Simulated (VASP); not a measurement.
Input:

```xyz
1
Lattice="0.0000 3.0092 3.0092 3.0092 0.0000 3.0092 3.0092 3.0092 0.0000" Properties=species:S:1:pos:R:3 pbc="T T T"
Sr     0.0000     0.0000     0.0000
```

The numbers are results of PBE GGA, VASP's PBE PAW potentials (set 64) (plane waves; VASP), not measurements. Settings: 480 eV cut-off, 8×8×8 Γ-centred mesh, Gaussian smearing of 0.050 eV, potentials Sr_sv.

Stress in GPa, positive for a compressed cell; the cube axes lie along x, y and z, and the ions stay on their sites.

```json
[
 {"strain": "none", "σxx": "0.00", "σyy": "0.00", "σzz": "0.00"},
 {"strain": "εxx = +1.5 %, εyy = +1.5 %, εzz = +1.5 %", "σxx": "-0.50", "σyy": "-0.50", "σzz": "-0.50"},
 {"strain": "εzz = +2.0 %", "σxx": "-0.19", "σyy": "-0.19", "σzz": "-0.34"}
]
```

### Question
Fit C11 and C12 to these rows, and predict the stress for εyy = -4.0 %, εzz = -4.0 %.

### Answer
Least squares on Δσ_i = −C11 ε_i − C12 (ε_j + ε_k) over all components shown gives C11 = 16 GPa and C12 = 9 GPa, and so σxx, σyy, σzz = 0.70, 1.00, 1.00 GPa. The run gave 0.90, 1.22, 1.22 GPa; the difference holds the non-linear terms and numerical noise.

Left out are shears, moved atoms, failed runs and, from the fit, strains over 2.5 %.

The compound is Sr in the fcc structure.
